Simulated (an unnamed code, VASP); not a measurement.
# Cross-check of Co between VASP and the unnamed code, part 2 of 2

Wanted: the spread between two codes on one cell, functional and k mesh.  The structure shown is the end of the VASP relaxation below.

VASP 6.6.1 and the unnamed code.

So far: The starting structure; VASP: relaxation, PBEsol.

### 3. The unnamed code: single point, PBEsol

Level of this step: the unnamed code beside VASP: Kohn-Sham DFT, plane waves, PBEsol (unnamed code).

The unnamed code runs on its default PAW (the set named soft_2) files.

The same cell, functional, mesh and smearing now go to the unnamed code, which takes its cutoff from its data sets.

File input.yaml:

```yaml
crystal:
  lattice:
    - [7.35945503, 0.0, 0.0]
    - [-3.67972751, 6.37347501, 0.0]
    - [0.0, 0.0, 7.91217176]
  atoms:
    - { symbol: Co, position: [0.0, 0.0, 0.5], spin: 2.0 }
    - { symbol: Co, position: [0.00130694, 0.33199484, 0.0], spin: 2.0 }
    - { symbol: Co, position: [0.00102126, 0.33270744, 0.5], spin: 2.0 }
    - { symbol: Co, position: [0.00130694, 0.6693121, 0.0], spin: 2.0 }
    - { symbol: Co, position: [0.00102126, 0.66831382, 0.5], spin: 2.0 }
    - { symbol: Co, position: [0.3306879, 0.99869306, 0.0], spin: 2.0 }
    - { symbol: Co, position: [0.33168618, 0.99897874, 0.5], spin: 2.0 }
    - { symbol: Co, position: [0.3306879, 0.33199484, 0.0], spin: 2.0 }
    - { symbol: Co, position: [0.33168618, 0.33270744, 0.5], spin: 2.0 }
    - { symbol: Co, position: [0.33333333, 0.66666667, 0.0], spin: 2.0 }
    - { symbol: Co, position: [0.33333333, 0.66666667, 0.5], spin: 2.0 }
    - { symbol: Co, position: [0.66800516, 0.99869306, 0.0], spin: 2.0 }
    - { symbol: Co, position: [0.66729256, 0.99897874, 0.5], spin: 2.0 }
    - { symbol: Co, position: [0.66666667, 0.33333333, 0.0], spin: 2.0 }
    - { symbol: Co, position: [0.66666667, 0.33333333, 0.5], spin: 2.0 }
    - { symbol: Co, position: [0.66800516, 0.6693121, 0.0], spin: 2.0 }
    - { symbol: Co, position: [0.66729256, 0.66831382, 0.5], spin: 2.0 }
    - { symbol: Co, position: [0.10957836, 0.21915672, 0.24736826], spin: 2.0 }
    - { symbol: Co, position: [0.10957836, 0.21915672, 0.75263174], spin: 2.0 }
    - { symbol: Co, position: [0.11111349, 0.55555675, 0.25014692], spin: 2.0 }
    - { symbol: Co, position: [0.11111349, 0.55555675, 0.74985308], spin: 2.0 }
    - { symbol: Co, position: [0.10957836, 0.89042164, 0.24736826], spin: 2.0 }
    - { symbol: Co, position: [0.10957836, 0.89042164, 0.75263174], spin: 2.0 }
    - { symbol: Co, position: [0.44406542, 0.22203271, 0.24946335], spin: 2.0 }
    - { symbol: Co, position: [0.44406542, 0.22203271, 0.75053665], spin: 2.0 }
    - { symbol: Co, position: [0.44444325, 0.55555675, 0.25014692], spin: 2.0 }
    - { symbol: Co, position: [0.44444325, 0.55555675, 0.74985308], spin: 2.0 }
    - { symbol: Co, position: [0.44444325, 0.88888651, 0.25014692], spin: 2.0 }
    - { symbol: Co, position: [0.44444325, 0.88888651, 0.74985308], spin: 2.0 }
    - { symbol: Co, position: [0.77796729, 0.22203271, 0.24946335], spin: 2.0 }
    - { symbol: Co, position: [0.77796729, 0.22203271, 0.75053665], spin: 2.0 }
    - { symbol: Co, position: [0.77796729, 0.55593458, 0.24946335], spin: 2.0 }
    - { symbol: Co, position: [0.77796729, 0.55593458, 0.75053665], spin: 2.0 }
    - { symbol: Co, position: [0.78084328, 0.89042164, 0.24736826], spin: 2.0 }
    - { symbol: Co, position: [0.78084328, 0.89042164, 0.75263174], spin: 2.0 }
hamiltonian:
  xc: pbesol
  pseudopotentials: { kind: paw }
magnetization:
  spin_polarized: true
kpoints:
  mp_grid: { grid: [5, 5, 4] }
scf:
  occupations: { method: methfessel_paxton, width: 0.2 }
  n_extra_bands: 49
output:
  forces: true
  eigenvalues: true
```

Run with:

```console
$ dft run input.yaml --threads 8 --pin off --max-ram 18432MiB --backend cpu --events-out ev --progress --plain --runs-dir out
```

Numbers of over 12 decimals in the logs are rounded to 6 here.

Output:

```text
Warning: the band count 347 (scf.n_extra_bands) hosts the net moment |M| = 70.0000 μB (N_el = 595) but caps the reachable moment at 2·n_bands − N_el = 99.0000 μB, below the 399 bands that the automatic rule leaves for it — a moment growing past the seed, or the majority channel's smearing tail, pins there with fewer empty majority states than that count leaves; raise or omit scf.n_extra_bands unless the cap is intended
scf.n_extra_bands = 49 over 298 filled bands (N_el = 595.0): the run solves 347 bands
Engine: dft, aarch64-unknown-linux-gnu
Pseudopotentials: kind: paw
Pseudopotential: Co, paw, valence charge 17, recommended cutoff 420 eV (normal), Co.paw
Functional definition: PBEsol
  exchange = pbesol_x
  correlation = pbesol_c
Crystal: 35 atoms, lattice volume = 371.123 Å³
Basis set: ecut = 420 eV, 7203 PW (Γ), exchange–correlation on 100×100×108 points (8 copies of the dense FFT grid, shifted against one another)
Bands: 347, of which v1, the nominal top of the filled ones, is band 298 counted from 1 (297 counted from 0)
Symmetry: 12 space group operations
Space group: P-6m2 (ITA 187), of the structure as read, at distance tolerance 7.2e-5 Å
Magnetic group: BNS 187.209 (UNI 1439), of the structure as read, at distance tolerance 7.2e-5 Å
k-points: 15 of 100 (time reversal used)
Non-local potential: Co, projectors of the file, l = 0: 3, l = 1: 2, l = 2: 3, l = 3: 1
PAW form: soft (Blöchl's): semilocal exchange-correlation on the pseudo side does not see the compensation charge
PAW frozen core: Co, regenerated for the run's functional, and the local potential with it (the file was generated under x = pbe(κ = 0.804, μ = 0.219515), c = pbe(β = 0.066725))
PAW one-centre angular grid: Co, 590 points (default); XC on 64 Gauss nodes
Initial density: superposition of atomic densities (chi_scale 0.1, normalization cell)
Starting moments: Σ|m| = 70 μB on 35 of 35 sites
Initial wavefunctions: pseudopotential atomic-orbital guess
Functional: x = pbesol(κ = 0.804, μ = 0.123457), c = pbesol(β = 0.046)
SCF iter   1: F=—  HF=-178236.569938 eV  |F-HF|=—  |Δ(HF+E_count)|=         —  Δρ=7.19e-2 (↑7.19e-2 ↓5.98e-2)  dr2=3.36e1  dr2_m=1.47e0  M=57.198 μB ∫|m|=59.067 μB  β_m=0.30  ethr=3.10e-3  ⟨swp⟩=4.0  Hψ=30833  notcnv=0
Mixer restart at iter 1: flushing history
preconditioner: auto → Kerker (q_TF=auto, 2.952 Å⁻¹)  [metal: Δε(μ)=0.001 eV  Ē_g=4.493 eV  σ=0.200 eV  W_gap=0.00  n_scr=156 (ndim 8)  ℏωp=34.2 eV  f_vac=0.002  D(μ)=39.83/eV (n_scr^D=550)]
spin=Collinear: Kerker preconditioning applied to the charge; magnetization (m = ρ↑ − ρ↓) channel mixes plain (no charge-response kernel on spin).
SCF iter   2: F=—  HF=-178227.494717 eV  |F-HF|=—  |Δ(HF+E_count)|=    9.08e0  Δρ=2.78e-2 (↑1.59e-2 ↓2.78e-2)  dr2=4.41e0  dr2_m=6.43e-1  M=58.870 μB ∫|m|=61.274 μB  β_m=0.36  ethr=3.10e-3  ⟨swp⟩=2.0  Hψ=17392  notcnv=0  defer=264
SCF iter   3: F=—  HF=-178239.349938 eV  |F-HF|=—  |Δ(HF+E_count)|=    1.19e1  Δρ=1.12e-2 (↑1.12e-2 ↓1.07e-2)  dr2=1.34e0  dr2_m=2.61e-1  M=58.129 μB ∫|m|=61.284 μB  β_m=0.55  ethr=7.42e-4  ⟨swp⟩=2.0  Hψ=12128  notcnv=0  defer=264
SCF iter   4: F=—  HF=-178250.260211 eV  |F-HF|=—  |Δ(HF+E_count)|=    1.09e1  Δρ=9.97e-3 (↑9.97e-3 ↓8.79e-3)  dr2=1.41e0  dr2_m=3.74e-2  M=56.895 μB ∫|m|=60.852 μB  β_m=0.78  ethr=2.25e-4  ⟨swp⟩=2.0  Hψ=17526  notcnv=0  defer=269
SCF iter   5: F=—  HF=-178252.876669 eV  |F-HF|=—  |Δ(HF+E_count)|=    2.62e0  Δρ=7.84e-3 (↑5.73e-3 ↓7.84e-3)  dr2=4.84e-1  dr2_m=7.17e-3  M=55.983 μB ∫|m|=60.397 μB  β_m=0.64  ethr=2.25e-4  ⟨swp⟩=2.0  Hψ=16292  notcnv=0  defer=269
SCF iter   6: F=—  HF=-178252.907918 eV  |F-HF|=—  |Δ(HF+E_count)|=   3.12e-2  Δρ=2.60e-3 (↑2.60e-3 ↓1.89e-3)  dr2=1.15e-1  dr2_m=3.95e-3  M=55.842 μB ∫|m|=60.328 μB  β_m=0.76  ethr=8.13e-5  ⟨swp⟩=2.0  Hψ=20677  notcnv=0  defer=245
SCF iter   7: F=—  HF=-178252.891164 eV  |F-HF|=—  |Δ(HF+E_count)|=   1.68e-2  Δρ=2.86e-3 (↑1.83e-3 ↓2.86e-3)  dr2=4.92e-2  dr2_m=2.76e-3  M=55.740 μB ∫|m|=60.320 μB  β_m=0.80  ethr=1.93e-5  ⟨swp⟩=1.9  Hψ=14779  notcnv=0  defer=241
SCF iter   8: F=—  HF=-178252.887670 eV  |F-HF|=—  |Δ(HF+E_count)|=   3.49e-3  Δρ=6.68e-4 (↑6.68e-4 ↓5.86e-4)  dr2=4.59e-3  dr2_m=9.77e-5  M=55.792 μB ∫|m|=60.377 μB  β_m=0.90  ethr=8.27e-6  ⟨swp⟩=2.0  Hψ=15498  notcnv=0  defer=241
SCF iter   9: F=—  HF=-178252.887126 eV  |F-HF|=—  |Δ(HF+E_count)|=   5.45e-4  Δρ=6.62e-4 (↑4.00e-4 ↓6.62e-4)  dr2=3.16e-3  dr2_m=1.17e-4  M=55.789 μB ∫|m|=60.363 μB  β_m=0.93  ethr=7.72e-7  ⟨swp⟩=2.0  Hψ=15252  notcnv=0  defer=245
[...]
iteration 13: the input's own smearing fills from here on; a Gaussian of 0.2 eV has filled iterations ahead of it
[...]
SCF iter  16: F=—  HF=-178252.562858 eV  |F-HF|=—  |Δ(HF+E_count)|=   8.88e-4  S|Δr|=    0.00e0  Δρ=5.74e-4 (↑4.76e-4 ↓5.74e-4)  dr2=5.64e-4  dr2_m=8.24e-4  M=55.986 μB ∫|m|=60.569 μB  β_m=0.17  ethr=1.42e-8  ⟨swp⟩=2.5  Hψ=20170  notcnv=0  defer=245
SCF iter  17: F=—  HF=-178252.562976 eV  |F-HF|=—  |Δ(HF+E_count)|=   1.18e-4  S|Δr|=    0.00e0  Δρ=1.85e-4 (↑1.62e-4 ↓1.85e-4)  dr2=1.22e-5  dr2_m=9.52e-5  M=56.011 μB ∫|m|=60.602 μB  β_m=0.39  ethr=1.42e-8  ⟨swp⟩=2.0  Hψ=16567  notcnv=0  defer=245
SCF iter  18: F=—  HF=-178252.562995 eV  |F-HF|=—  |Δ(HF+E_count)|=   1.88e-5  S|Δr|=    0.00e0  Δρ=1.20e-4 (↑3.76e-5 ↓1.20e-4)  dr2=6.22e-5  dr2_m=1.07e-5  M=56.023 μB ∫|m|=60.620 μB  β_m=0.56  ethr=2.06e-9  ⟨swp⟩=2.0  Hψ=15959  notcnv=0  defer=245
SCF iter  19: F=—  HF=-178252.563008 eV  |F-HF|=—  |Δ(HF+E_count)|=   1.31e-5  S|Δr|=    0.00e0  Δρ=2.55e-4 (↑8.19e-5 ↓2.55e-4)  dr2=3.46e-4  dr2_m=2.70e-5  M=56.024 μB ∫|m|=60.622 μB  β_m=0.36  ethr=2.06e-9  ⟨swp⟩=2.0  Hψ=19029  notcnv=0  defer=245  recentre
SCF iter  20: F=—  HF=-178252.562993 eV  |F-HF|=—  |Δ(HF+E_count)|=   1.44e-5  S|Δr|=    0.00e0  Δρ=2.55e-5 (↑9.21e-6 ↓2.55e-5)  dr2=1.97e-6  dr2_m=8.44e-7  M=56.024 μB ∫|m|=60.623 μB  β_m=0.60  ethr=2.06e-9  ⟨swp⟩=2.0  Hψ=18916  notcnv=0  defer=245
SCF iter  21: F=—  HF=-178252.562994 eV  |F-HF|=—  |Δ(HF+E_count)|=   9.14e-7  S|Δr|=    0.00e0  Δρ=5.94e-5 (↑2.04e-5 ↓5.94e-5)  dr2=1.90e-5  dr2_m=1.38e-6  M=56.024 μB ∫|m|=60.624 μB  β_m=0.60  ethr=3.31e-10  ⟨swp⟩=2.0  Hψ=15606  notcnv=0  defer=245
SCF iter  22: F=—  HF=-178252.562994 eV  |F-HF|=—  |Δ(HF+E_count)|=   7.18e-7  S|Δr|=    0.00e0  Δρ=1.59e-5 (↑6.63e-6 ↓1.59e-5)  dr2=1.54e-6  dr2_m=1.21e-7  M=56.024 μB ∫|m|=60.624 μB  β_m=0.57  ethr=3.31e-10  ⟨swp⟩=2.0  Hψ=15289  notcnv=0  defer=245
SCF iter  23: F=—  HF=-178252.562994 eV  |F-HF|=—  |Δ(HF+E_count)|=   4.00e-8  S|Δr|=    0.00e0  Δρ=1.78e-5 (↑6.46e-6 ↓1.78e-5)  dr2=2.09e-6  dr2_m=1.16e-7  M=56.024 μB ∫|m|=60.624 μB  β_m=0.40  ethr=2.58e-10  ⟨swp⟩=2.0  Hψ=11935  notcnv=0  defer=245
SCF iter  24: F=—  HF=-178252.562994 eV  |F-HF|=—  |Δ(HF+E_count)|=   7.32e-8  S|Δr|=    0.00e0  Δρ=1.01e-5 (↑2.62e-6 ↓1.01e-5)  dr2=4.63e-7  dr2_m=7.96e-8  M=56.024 μB ∫|m|=60.624 μB  β_m=0.36  ethr=2.58e-10  ⟨swp⟩=1.6  Hψ=10640  notcnv=0  defer=245
SCF iter  25: F=-178252.562993 eV  HF=-178252.562994 eV  |F-HF|=6.72e-8  |Δ(HF+E_count)|=   7.71e-9  S|Δr|=    0.00e0  Δρ=3.51e-6 (↑1.19e-6 ↓3.51e-6)  dr2=7.07e-8  dr2_m=1.07e-8  M=56.024 μB ∫|m|=60.624 μB  ethr=1.68e-11  ⟨swp⟩=7.0  Hψ=30071  notcnv=0
SCF 1 converged in 25 iterations: F = -178252.562993 eV  dr2 = 7.07e-8
  greatest PAW one-centre occupation: 1.001 electrons in one spin orbital (limit 2), on the Co atom at site 5 (counted from 0), in its partial waves of l = 1
this state was not tested for a lower state beside it, because cold or Methfessel-Paxton smearing, or corrected tetrahedra, fill the levels in a way that the test cannot read (fill_not_monotonic; see scf.lower_state_search)
SCF converged after 25 iterations
Magnetization: 56.0241 μB (325.5120 up, 269.4880 down)
Absolute magnetization: 60.6435 μB (∫|ρ↑−ρ↓|, with the PAW one-centre terms)
Spin contamination: 0.7962 ħ² per cell (⟨S²⟩ above its minimum at these occupations)
Per-site moments (μB) at R_I (Å): [(1.578122, 1.005898), (1.694286, 0.994881), (1.659489, 1.003824), (1.694286, 0.994881), (1.659489, 1.003824), (1.694286, 0.994881), (1.659489, 1.003824), (1.69428588543, 0.994881), (1.659489, 1.003824), (1.656465, 1.003927), (1.648499, 1.003147), (1.694286, 0.994881), (1.659489, 1.003824), (1.654143, 1.002698), (1.651997, 1.005545), (1.694286, 0.994881), (1.659489, 1.003824), (1.702 [...]
Free energy (F): -178252.562993 eV
Harris-Foulkes:  -178252.562994 eV  (|F-HF|=6.72e-8)
Internal energy: -178252.570941 eV  (E = F + TS)
E sigma→0 (E₀):  -178252.564980 eV
Entropy (-TS):   0.007947 eV (0.227 meV/atom)
Fermi energy:    19.004319 eV
--- Per-component energies (eV) ---
  E_band       = -8314.000885
  E_kinetic    = 15923.599258
  E_local      = -99747.267978  (includes V_loc(G=0)·N_el)
  E_nonlocal   = 15949.834424
  E_hartree    = 41894.428091
  E_xc         = -5533.708296
  E_vxc        = -7174.565767  (∫ρ·V_xc dr)
  E_paw        = -51895.222782  (= ΣΔE_a)
  E_vpaw       = -17054.454076  (= ΣTr[D̂ρ^β])
  E_aug_tail   = 0.002087  (compensation charges beyond the density's cutoff)
  E_ewald      = -94850.830418
  E_core_change = 6.594673  (= ΣΔE_core)
  E_smearing   = 0.007947  (= −TS)
  E_closure    = 0.000000  (closes the sum)
  Σ components = -178252.562993   (vs F -178252.562993, Δ=0.00e0)
--- Forces (eV/Å), atoms counted from 1 ---
  atom   1  Co     0.00000000    -0.00000000     0.00000000
  atom   2  Co    -0.01952919     0.00057260     0.00000000
  atom   3  Co    -0.00068682    -0.00850935     0.00000000
  atom   4  Co    -0.00926871    -0.01719908     0.00000000
  atom   5  Co    -0.00771272     0.00365987     0.00000000
  atom   6  Co     0.01026048     0.01662648     0.00000000
  atom   7  Co    -0.00702590     0.00484948     0.00000000
  atom   8  Co     0.01952919     0.00057260     0.00000000
  atom   9  Co     0.00068682    -0.00850935     0.00000000
  atom  10  Co     0.00000000    -0.00000000     0.00000000
  atom  11  Co    -0.00000000     0.00000000     0.00000000
  atom  12  Co    -0.01026048     0.01662648     0.00000000
  atom  13  Co     0.00702590     0.00484948     0.00000000
  atom  14  Co    -0.00000000     0.00000000     0.00000000
  atom  15  Co    -0.00000000     0.00000000     0.00000000
  atom  16  Co     0.00926871    -0.01719908     0.00000000
  atom  17  Co     0.00771272     0.00365987     0.00000000
  atom  18  Co    -0.00000000    -0.00750098    -0.03581215
  atom  19  Co    -0.00000000    -0.00750098     0.03581215
  atom  20  Co    -0.00440568    -0.00254362     0.00532523
  atom  21  Co    -0.00440568    -0.00254362    -0.00532523
  atom  22  Co    -0.00649604     0.00375049    -0.03581215
  atom  23  Co    -0.00649604     0.00375049     0.03581215
  atom  24  Co     0.00375984     0.00217074     0.00920348
[...]
atom  28  Co     0.00000000     0.00508724     0.00532523
  atom  29  Co     0.00000000     0.00508724    -0.00532523
  atom  30  Co    -0.00375984     0.00217074     0.00920348
  atom  31  Co    -0.00375984     0.00217074    -0.00920348
  atom  32  Co    -0.00000000    -0.00434149     0.00920348
  atom  33  Co    -0.00000000    -0.00434149    -0.00920348
  atom  34  Co     0.00649604     0.00375049    -0.03581215
  atom  35  Co     0.00649604     0.00375049     0.03581215
  max |Σ_I F_I| component: 1.04e-17 eV/Å
--- Band table (eV; the first three rows and the last of 30) ---
  k-point 0 ↑: bands = [... 294 lower, 18.1293, 18.1293, 18.1470, 18.1470, 18.1602, 18.1653, 18.1653, 18.1698, ... 45 higher]
  k-point 1 ↑: bands = [... 294 lower, 18.0711, 18.0718, 18.0718, 18.0910, 18.1036, 18.1036, 18.1480, 18.1692, ... 45 higher]
  k-point 2 ↑: bands = [... 294 lower, 17.9923, 17.9927, 17.9927, 18.0074, 18.0076, 18.0129, 18.0129, 18.0143, ... 45 higher]
  k-point 14 ↓: bands = [... 294 lower, 19.8475, 19.8593, 19.8869, 19.9896, 20.0256, 20.0302, 20.0964, 20.1039, ... 45 higher]
```

The job ended after 7.9 min (8 threads of Arm Neoverse N1, shared host; peak memory 6.8 GiB; 62 min of CPU time).

Reading the cycles: dr2 is the Hartree energy of the density residual (eV), the measure of convergence; HF is the Harris–Foulkes estimate of the energy, which meets the free energy F at convergence.

### 4. Differences

Known differences besides the PAW data sets themselves: the data sets hold 595 valence electrons in the unnamed code (default PAW (the set named soft_2) files) and 315 in VASP; the cutoff is 420 eV in the unnamed code and 300 eV in VASP (PREC = Normal, projectors in real space); the unnamed code makes its cores anew for this functional, VASP keeps those of its PBE data sets; site moments are counted in spheres of each program's own size. Total energies have different zeros and are not compared.

Both answers:

```csv
quantity,unnamed code,VASP,difference
total moment (μB),56.02,55.81,+0.22
moment on Co22 (μB),1.70,1.64,+0.06
moment on Co23 (μB),1.70,1.64,+0.06
moment on Co19 (μB),1.70,1.64,+0.06
moment on Co18 (μB),1.70,1.64,+0.06
moment on Co35 (μB),1.70,1.64,+0.06
moment on Co34 (μB),1.70,1.64,+0.06
moment on Co2 (μB),1.69,1.64,+0.06
moment on Co4 (μB),1.69,1.64,+0.06
```

At this near-relaxed geometry the largest component of a force difference is 12 meV/Å.

### 5. Summary of results

* difference in total moment (single point, PBEsol): 0.22 μB

What this shows: The difference in total moment is 0.22 μB (single point, PBEsol). How closely two codes agree says nothing of how well the functional describes the real material.

[Lines on the potential files, build, host, timing and source positions are cut from VASP's logs without a mark.]

[Logs are printed without paths, hosts, clocks, repeated set-up lines and the standing remarks that a program may print on its own settings, such as how far it seeks lower states.]

[Hosts, paths, dates, database ids (printed as entryN), source tags and the programs' standing remarks are cut or masked in the printed files.]
